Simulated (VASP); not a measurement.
# How strain moves the gap of InSe, part 2 of 5

How do the gap and the pressure of InSe answer to a change of volume or shape? All runs use r2SCAN. Left out of this account: 1 further run (fields: a reference on another mesh). The start is a computed cell from the Materials Project.

VASP 6.6.1; r2SCAN; plane waves and PAW (In_d, Se).

Still holding for the runs below: Spin-orbit coupling is off here; with elements this heavy it splits and shifts levels by tenths of an eV or more.

So far, least gap on mesh and path (eV): step 2 (bands, cell as listed) 1.13.

## (3) Bands, volume times 1.04

The cell is expanded evenly, with fractional positions held.

Input file INCAR:

```
SYSTEM = InSe
PREC = Accurate
ENCUT = 400
EDIFF = 1E-06
NELM = 100
ISMEAR = -1
SIGMA = 0.05
LREAL = .FALSE.
ALGO = Normal
METAGGA = R2SCAN
LASPH = .TRUE.
NBANDS = 59
LORBIT = 11
LWAVE = .FALSE.
LCHARG = .FALSE.
KPAR = 8
```

Input file POSCAR:

```
InSe
1.0
    4.1005897560      0.0000000000      0.0000000000
   -2.0502948780      3.5512148992      0.0000000000
    0.0000000000      0.0000000000     18.2896193219
In Se
4 4
Direct
    0.0000000000      0.0000000000      0.5773936800
    0.0000000000      0.0000000000      0.4226063200
    0.3333333300      0.6666666700      0.9226095100
    0.3333333300      0.6666666700      0.0773904900
    0.6666666700      0.3333333300      0.8530000700
    0.6666666700      0.3333333300      0.1469999300
    0.3333333300      0.6666666700      0.6470157200
    0.3333333300      0.6666666700      0.3529842800
```

Input file KPOINTS:

```
Automatic mesh
0
Gamma
7 7 2
0 0 0
```

Input file KPOINTS_OPT:

```
Line mode
12
Line-mode
Reciprocal
  0.00000000   0.00000000   0.00000000 GAMMA
  0.50000000   0.00000000   0.00000000 M

  0.50000000   0.00000000   0.00000000 M
  0.33333333   0.33333333   0.00000000 K

  0.33333333   0.33333333   0.00000000 K
  0.00000000   0.00000000   0.00000000 GAMMA

  0.00000000   0.00000000   0.00000000 GAMMA
  0.00000000   0.00000000   0.50000000 A

  0.00000000   0.00000000   0.50000000 A
  0.50000000   0.00000000   0.50000000 L

  0.50000000   0.00000000   0.50000000 L
  0.33333333   0.33333333   0.50000000 H

  0.33333333   0.33333333   0.50000000 H
  0.00000000   0.00000000   0.50000000 A

  0.50000000   0.00000000   0.50000000 L
  0.50000000   0.00000000   0.00000000 M

  0.33333333   0.33333333   0.00000000 K
  0.33333333   0.33333333   0.50000000 H
```

PAW data sets: In_d and Se (PBE family, release 64).

On the command line:

```
$ mpirun -np 8 vasp_std
```

Log:

```text
[banner, memory and clock lines left out]
running    8 mpi-ranks, on    1 nodes
 distrk:  each k-point on    1 cores,    8 groups
 distr:  one band on    1 cores,    1 groups

 POSCAR found type information on POSCAR InSe
 POSCAR found :  2 types and       8 ions
 [... a notice as in an earlier step ...]

 [... a notice as in an earlier step ...]

 LDA part: xc-table for (None), standard interpolation
 POSCAR, INCAR and KPOINTS ok, starting setup
 FFT: planning ... GRIDC
 FFT: planning ... GRID_SOFT
 FFT: planning ... GRID
 WAVECAR not read
 entering main loop
       N       E                     dE             d eps       ncg     rms          rms(c)
DAV:   1     0.574164973597E+03    0.57416E+03   -0.28765E+04  1888   0.117E+03
DAV:   2    -0.591248085402E+02   -0.63329E+03   -0.59959E+03  1896   0.335E+02
DAV:   3    -0.160700322662E+03   -0.10158E+03   -0.98311E+02  2199   0.153E+02
DAV:   4    -0.167416863759E+03   -0.67165E+01   -0.66536E+01  2320   0.403E+01
DAV:   6    -0.152768370727E+03    0.14912E+02   -0.59047E+00  2517   0.325E+01    0.655E+00
DAV:   7    -0.152847135470E+03   -0.78765E-01   -0.15113E+00  2296   0.514E+00    0.304E+00
DAV:   8    -0.152878180136E+03   -0.31045E-01   -0.76243E-02  2520   0.192E+00    0.814E-01
DAV:   9    -0.152877219021E+03    0.96112E-03   -0.20666E-02  2480   0.833E-01    0.399E-01
DAV:  10    -0.152878112812E+03   -0.89379E-03   -0.22663E-03  2512   0.249E-01    0.418E-01
DAV:  11    -0.152878477035E+03   -0.36422E-03   -0.32605E-04  2664   0.781E-02    0.273E-01
DAV:  12    -0.152878456635E+03    0.20400E-04   -0.35848E-04  1986   0.132E-01    0.201E-01
DAV:  13    -0.152878455825E+03    0.81015E-06   -0.53287E-05  2720   0.318E-02    0.108E-01
DAV:  14    -0.152878456174E+03   -0.34968E-06   -0.28430E-06  2032   0.851E-03
   1 F= -.15287846E+03 E0= -.15287846E+03  d E =-.135399E-05
 Start KPOINTS_OPT (optional k-point list driver)
k-point batch [1-16\108]
       N       E                     dE             ncg
DAV:   1     0.265913225216E+04   -0.15890E+05     1896
DAV:   2    -0.747867725444E+04   -0.10138E+05     1896
DAV:   3    -0.916105749005E+04   -0.16824E+04     2231
DAV:   4    -0.926883712044E+04   -0.10778E+03     2248
DAV:   5    -0.927283476822E+04   -0.39976E+01     2632
DAV:   6    -0.927299215276E+04   -0.15738E+00     3104
DAV:   7    -0.927299579139E+04   -0.36386E-02     2960
DAV:   8    -0.927299590130E+04   -0.10991E-03     2952
DAV:   9    -0.927299590693E+04   -0.56328E-05     2000
DAV:  10    -0.927299590732E+04   -0.39153E-06     1408
[...]
k-point batch [97-108\108]
       N       E                     dE             ncg
DAV:   1     0.954031714417E+04   -0.24067E+05     1416
DAV:   2     0.201686045319E+04   -0.75235E+04     1416
DAV:   3     0.810371540937E+03   -0.12065E+04     1642
DAV:   4     0.736870243115E+03   -0.73501E+02     1848
DAV:   5     0.733952249442E+03   -0.29180E+01     2000
DAV:   6     0.733817803656E+03   -0.13445E+00     2397
DAV:   7     0.733816192502E+03   -0.16112E-02     2240
DAV:   8     0.733816130965E+03   -0.61537E-04     2240
DAV:   9     0.733816127644E+03   -0.33211E-05     1552
DAV:  10     0.733816127371E+03   -0.27277E-06     1168
```

Run time: 9.9 min. Hardware: 8 MPI ranks of Intel Xeon Platinum 8488C (Sapphire Rapids), shared host; peak memory 4.1 GiB.

From OUTCAR (step 3):

```text
  LATTYP: Found a hexagonal cell.
 ALAT       =     4.1005897560
 C/A-ratio  =     4.4602411873

The static configuration has the point symmetry D_3h.

 Found     16 irreducible k-points:

   ENCUT  =  400.0 eV  29.40 Ry    5.42 a.u.   6.69  6.69 29.83*2*pi/ulx,y,z

   NELECT =      76.0000    total number of electrons

 E-fermi :   2.9530

 k-point     1 :       0.0000    0.0000    0.0000
  band No.  band energies     occupation
    ...
     34       1.4064      2.00000
     35       1.4521      2.00000
     36       1.4521      2.00000
     37       1.5615      2.00000
     38       2.4280      1.99994
     39       3.4415      0.00011
     40       4.1737      0.00000
     41       5.0459      0.00000
     42       5.1025      0.00000
     43       7.1912      0.00000
    ...

 k-point     2 :       0.1429    0.0000    0.0000
  band No.  band energies     occupation
    ...
     34       1.1612      2.00000
     35       1.2007      2.00000
     36       1.2623      2.00000
     37       1.7722      2.00000
     38       2.3411      1.99999
     39       4.3318      0.00000
     40       4.7369      0.00000
     41       5.7151      0.00000
     42       5.7834      0.00000
     43       6.4942      0.00000
    ...

  Total       -3.1488629     -3.1488629     -2.7078184      0.0000000      0.0000000     -0.0000000
  in kB      -18.9424604    -18.9424604    -16.2892905      0.0000000      0.0000000     -0.0000000
  external PRESSURE =     -18.0580705 kB  Pullay stress =       0.0000000 kB

  energy-cutoff  :      400.00
  volume of cell :      266.33
      direct lattice vectors                 reciprocal lattice vectors
     4.100589756  0.000000000  0.000000000     0.243867360  0.140796886  0.000000000
    -2.050294878  3.551214899  0.000000000     0.000000000  0.281593772  0.000000000
     0.000000000  0.000000000 18.289619322     0.000000000  0.000000000  0.054675824

 POSITION                                       TOTAL-FORCE (eV/Angst)
 -----------------------------------------------------------------------------------
      0.00000      0.00000     10.56031         0.000000     -0.000000      0.134587
      0.00000      0.00000      7.72931         0.000000     -0.000000     -0.134587
     -0.00000      2.36748     16.87418        -0.000000     -0.000000     -0.134468
     -0.00000      2.36748      1.41544        -0.000000     -0.000000      0.134468
      2.05029      1.18374     15.60105        -0.000000      0.000000      0.249253
      2.05029      1.18374      2.68857        -0.000000      0.000000     -0.249253
     -0.00000      2.36748     11.83367         0.000000     -0.000000     -0.249412
     -0.00000      2.36748      6.45595         0.000000      0.000000      0.249412
 -----------------------------------------------------------------------------------
    total drift:                                0.000024     -0.000014      0.000000

  FREE ENERGIE OF THE ION-ELECTRON SYSTEM (eV)
  ---------------------------------------------------
  free  energy   TOTEN  =      -152.8784561742 eV

  energy  without entropy=     -152.8784548202  energy(sigma->0) =     -152.87845550

 total charge
# of ion       s       p       d       tot
------------------------------------------
    1        0.848   0.654   9.879  11.381
    2        0.848   0.654   9.879  11.381
    3        0.848   0.654   9.879  11.381
    4        0.848   0.654   9.879  11.381
    5        1.466   2.367   0.020   3.852
    6        1.466   2.367   0.020   3.852
    7        1.466   2.367   0.020   3.852
    8        1.466   2.367   0.020   3.852
--------------------------------------------------
tot          9.255  12.083  39.596  60.934

[... 3 parts as in an earlier step ...]

[... 7 further parts left out ...]
```

This step gave:

| Item | Value |
| --- | --- |
| free energy (TOTEN) | -152.8785 eV |
| Fermi energy | 2.953 eV |
| pressure | -1.806 GPa |
| least gap on mesh and path | 1.014 eV |
| least direct gap on mesh and path | 1.014 eV |

The electronic bands at the labelled points (eV, zero at the valence-band top; v1 is the highest filled band, c1 the lowest empty one):

```
          point     v4     v3     v2     v1    c1    c2    c3    c4
              Γ  -0.98  -0.98  -0.87   0.00  1.01  1.75  2.62  2.67
0.45 of the way  -1.46  -1.39  -0.63  -0.29  2.34  2.53  2.78  3.01
              M  -1.90  -1.86  -1.41  -1.29  1.97  2.00  2.17  2.20
0.55 of the way  -1.91  -1.71  -1.38  -1.37  2.46  2.50  2.57  2.68
              K  -1.75  -1.73  -1.53  -1.49  2.39  2.40  2.83  2.87
0.55 of the way  -1.76  -1.73  -0.63  -0.38  2.68  2.68  3.13  3.28
              Γ  -0.98  -0.98  -0.87   0.00  1.01  1.75  2.62  2.67
0.55 of the way  -0.98  -0.98  -0.74  -0.19  1.19  1.64  2.63  2.67
              A  -0.99  -0.99  -0.49  -0.48  1.43  1.45  2.65  2.66
0.55 of the way  -1.55  -1.54  -0.55  -0.55  2.39  2.40  2.65  2.67
              L  -1.89  -1.89  -1.35  -1.31  1.90  1.96  2.19  2.31
0.55 of the way  -1.83  -1.80  -1.36  -1.35  2.39  2.48  2.61  2.72
              H  -1.82  -1.74  -1.53  -1.45  2.36  2.41  2.84  2.89
0.45 of the way  -2.03  -2.02  -0.63  -0.63  2.76  2.77  3.03  3.05
              A  -0.99  -0.99  -0.49  -0.48  1.43  1.45  2.65  2.66
      jump to L  -1.89  -1.89  -1.35  -1.31  1.90  1.96  2.19  2.31
0.55 of the way  -1.93  -1.87  -1.38  -1.29  1.90  2.06  2.10  2.29
              M  -1.90  -1.86  -1.41  -1.29  1.97  2.00  2.17  2.20
      jump to K  -1.75  -1.73  -1.53  -1.49  2.39  2.40  2.83  2.87
0.45 of the way  -1.78  -1.74  -1.53  -1.47  2.38  2.40  2.86  2.86
              H  -1.82  -1.74  -1.53  -1.45  2.36  2.41  2.84  2.89
```

Of the projections kept (In, Se), the largest for each band there; the rest of the weight can lie on other orbitals:

```
point       v4       v3       v2       v1       c1       c2       c3       c4
    Γ  Se 0.87  Se 0.87  Se 0.74  Se 0.77  In 0.51  Se 0.57  In 0.73  In 0.71
    M  Se 0.81  Se 0.80  Se 0.52  Se 0.52  In 0.64  In 0.52  In 0.61  Se 0.52
    K  Se 0.86  Se 0.86  In 0.63  In 0.62  In 0.54  In 0.54  In 0.62  In 0.61
    Γ  Se 0.87  Se 0.87  Se 0.74  Se 0.77  In 0.51  Se 0.57  In 0.73  In 0.71
    A  Se 0.87  Se 0.87  Se 0.73  Se 0.73  Se 0.55  Se 0.55  In 0.72  In 0.72
    L  Se 0.80  Se 0.80  Se 0.52  Se 0.54  In 0.61  In 0.59  In 0.57  In 0.54
```

Force by atom:

```
atom  x (eV/Å)  y (eV/Å)  z (eV/Å)   size
 In1     0.000     0.000     0.135  0.135
 In2     0.000     0.000    -0.135  0.135
 In3     0.000     0.000    -0.134  0.134
 In4     0.000     0.000     0.134  0.134
 Se5     0.000     0.000     0.249  0.249
 Se6     0.000     0.000    -0.249  0.249
 Se7     0.000     0.000    -0.249  0.249
 Se8     0.000     0.000     0.249  0.249
```

The gap is 1.01 eV, direct at Γ. That is -0.12 eV from the cell as listed. The pressure is -1.81 GPa.

[end of part 2 of 5]

[Lines on the potential files, build, host, timing and source positions are cut from VASP's logs without a mark.]

[Logs are printed without paths, hosts, clocks, repeated set-up lines and the standing remarks that a program may print on its own settings, such as how far it seeks lower states.]

[Hosts, paths, dates, database ids (printed as entryN), source tags and the programs' standing remarks are cut or masked in the printed files.]

[A measured line is paired with the nearest computed mode of its activity, which favours agreement.]

[In band tables of VASP the shares of atoms and orbitals are scaled to a sum of 1 inside the atoms' spheres.]
